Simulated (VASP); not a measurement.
Computed with r2SCAN meta-GGA, VASP's PBE PAW potentials (set 64) (plane waves; VASP).

The input files of a VASP run:

File KPOINTS:
```
Automatic mesh
0
Gamma
8 8 8
0 0 0
```

**POSCAR**
```
EuO
1.0
  0.0000000000   2.4661434187   2.4661434187
  2.4661434187   0.0000000000   2.4661434187
  2.4661434187   2.4661434187   0.0000000000
Eu O
1 1
Direct
  1.0000000000   0.0000000000   1.0000000000
  0.5000000000   0.5000000000   0.5000000000
```

INCAR:
```
ALGO = Normal
EDIFF = 1E-6
EDIFFG = -0.01
ENCUT = 520
IBRION = 2
ISIF = 3
ISMEAR = 0
LASPH = .TRUE.
LCHARG = .FALSE.
LMAXMIX = 6
LMIXTAU = .TRUE.
LREAL = .FALSE.
LWAVE = .FALSE.
METAGGA = R2SCAN
NELM = 100
NSW = 60
PREC = Accurate
SIGMA = 0.05
SYSTEM = EuO
```

POTCAR, in this order: Eu_2 O (PBE.64 set). Program: vasp_std.

The 4f electrons are frozen in the core of the lanthanide potential, so 4f levels, which can set the real gap, and their magnetism are missing.

### Question
Estimate the energy per atom (σ→0), volume per atom, band gap (on the k-mesh).

### Answer

```
Item                                Value
------------------------  ---------------
energy per atom (σ→0)     -20.114 eV/atom
band gap (on the k-mesh)          3.13 eV
volume per atom             15.03 Å³/atom
```

### OSZICAR
```
...
DAV:   7    -0.402278940324E+02    0.58990E-05   -0.11555E-06   478   0.153E-02    0.161E-03
DAV:   8    -0.402278937548E+02    0.27768E-06   -0.11712E-07   319   0.741E-03
   2 F= -.40227894E+02 E0= -.40227894E+02  d E =-.605282E-04
       N       E                     dE             d eps       ncg     rms          rms(c)
DAV:   1    -0.402279042066E+02   -0.10174E-04   -0.98568E-05   862   0.109E-01    0.252E-02
DAV:   2    -0.402278934147E+02    0.10792E-04   -0.23913E-05   748   0.397E-02    0.467E-03
DAV:   3    -0.402278941781E+02   -0.76339E-06   -0.12478E-06   319   0.160E-02
   3 F= -.40227894E+02 E0= -.40227894E+02  d E =-.609515E-04
```

The compound is EuO in the rock salt structure. This run relaxes it. Symmetry was kept, so distortions that lower it aren't found. The start is the result of an earlier pass. With this frozen-4f potential and r2SCAN, the cell comes out clearly smaller than that of real EuO, so the volume isn't a guide to the measured one.
